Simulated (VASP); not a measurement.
Calculation: PBE GGA, VASP's PBE PAW potentials (set 64) (plane waves; VASP).

Input for VASP

### INCAR
```
# general
SYSTEM =MoSe2
PREC   =Accurate
ENCUT  =500   # plane-wave cut-off (eV)
LREAL  =.False.   # projection in real space or not
LASPH  =.True.   # aspherical one-centre terms

# electronic loop
EDIFF  =1E-6
NELM   =100   # most electronic steps
ALGO   =Normal
LMAXMIX=4   # l cut-off of mixed one-centre charges

# smearing
ISMEAR =0   # Gaussian
SIGMA  =0.05   # width (eV)

# functional
GGA    =PE

# ions
IBRION =2
NSW    =40   # most ionic steps
ISIF   =3
EDIFFG =-0.02
PSTRESS=200

# output
LWAVE  =.False.
LCHARG =.False.
```

**POSCAR**
```
MoSe2
1
    1.5743212604    -2.7268073298     0.0000000000
    1.5743212604     2.7268073298     0.0000000000
    0.0000000000    -0.0000000000    11.7933355692
Mo Se
2 4
Direct
  0.3333330000   0.6666670000   0.2500000000
  0.6666670000   0.3333330000   0.7500000000
  0.3333330000   0.6666670000   0.8931468127
  0.6666670000   0.3333330000   0.3931468127
  0.6666670000   0.3333330000   0.1068531873
  0.3333330000   0.6666670000   0.6068531873
```

KPOINTS:
```
K-points
0
gamma
8 8 2
0 0 0
```

POTCAR, in this order: Mo_sv Se (PBE.64 set). Program: vasp_std.

Question: What will the output report for the number of irreducible k-points (NKPTS), largest plane-wave count, number of space-group operations, FFT grid (NGX, NGY, NGZ)?

Answer: 
```
Item                                           Value
--------------------------------------  ------------
number of irreducible k-points (NKPTS)            20
largest plane-wave count                        2596
number of space-group operations                  24
FFT grid (NGX, NGY, NGZ)                24 × 24 × 90
```

The compound is MoSe2 in the 2H layered structure. It was relaxed first under an external pressure of 20 GPa.
